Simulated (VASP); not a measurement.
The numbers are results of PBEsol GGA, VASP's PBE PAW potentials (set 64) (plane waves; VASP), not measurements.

The input files of a VASP run:

File KPOINTS:
```
kpoints
0
Gamma
  13 13 13
0 0 0
```

### INCAR
```
# general
SYSTEM  = TiN
PREC    = Accurate
ENCUT   = 530   # plane-wave cut-off (eV)
LREAL   = .False.   # projection in real space or not
LASPH   = .True.   # aspherical one-centre terms

# electronic loop
EDIFF   = 1E-6   # SCF stop (eV)
NELM    = 100   # most electronic steps
ALGO    = Normal   # blocked Davidson
LMAXMIX = 4   # l cut-off of mixed one-centre charges

# smearing
ISMEAR  = 1   # Methfessel-Paxton
SIGMA   = 0.1   # width (eV)

# functional
GGA     = PS   # PBEsol

# ions
IBRION  = 2
NSW     = 60
ISIF    = 3   # ions, shape and volume
EDIFFG  = -0.01

# output
LWAVE   = .False.
LCHARG  = .False.
```

POSCAR:
```
TiN
1
    0.0000000000     2.1200000000     2.1200000000
    2.1200000000     0.0000000000     2.1200000000
    2.1200000000     2.1200000000     0.0000000000
Ti N
1 1
Direct
  0.0000000000   0.0000000000   0.0000000000
  0.5000000000   0.5000000000   0.5000000000
```

POTCAR, in this order: Ti_sv N (PBE.64 set). Program: vasp_std.

Energy and stress use the plane-wave basis of the starting cell.

### Question
What does the run give for the energy per atom (σ→0), volume per atom, band gap (on the k-mesh)?

### Answer

```yaml
energy per atom (σ→0): -10391 meV/atom
band gap (on the k-mesh): none (metal, semimetal or under 0.01 eV)
volume_per_atom: 9.30 Å³/atom
```

OSZICAR:
```
...
DAV:   5    -0.207797845189E+02   -0.33883E-02   -0.61938E-03  3152   0.756E-01    0.203E-01
DAV:   6    -0.207802970990E+02   -0.51258E-03   -0.32962E-04  2216   0.152E-01    0.184E-01
DAV:   7    -0.207823260197E+02   -0.20289E-02   -0.34078E-03  2536   0.490E-01    0.452E-02
DAV:   8    -0.207823646142E+02   -0.38595E-04   -0.76089E-04  2560   0.224E-01    0.326E-02
DAV:   9    -0.207823958897E+02   -0.31275E-04   -0.60832E-05  2804   0.535E-02    0.248E-02
DAV:  10    -0.207823983043E+02   -0.24147E-05   -0.13477E-05  2468   0.300E-02    0.151E-02
DAV:  11    -0.207823973845E+02    0.91986E-06   -0.21680E-06  1632   0.177E-02
   3 F= -.20782397E+02 E0= -.20782138E+02  d E =-.991183E-02
```

The compound is TiN in the rock salt structure. This run relaxes it. Symmetry was kept, so distortions that lower it aren't found. The electron count is odd and the run is not spin-polarised, which forces a metal.
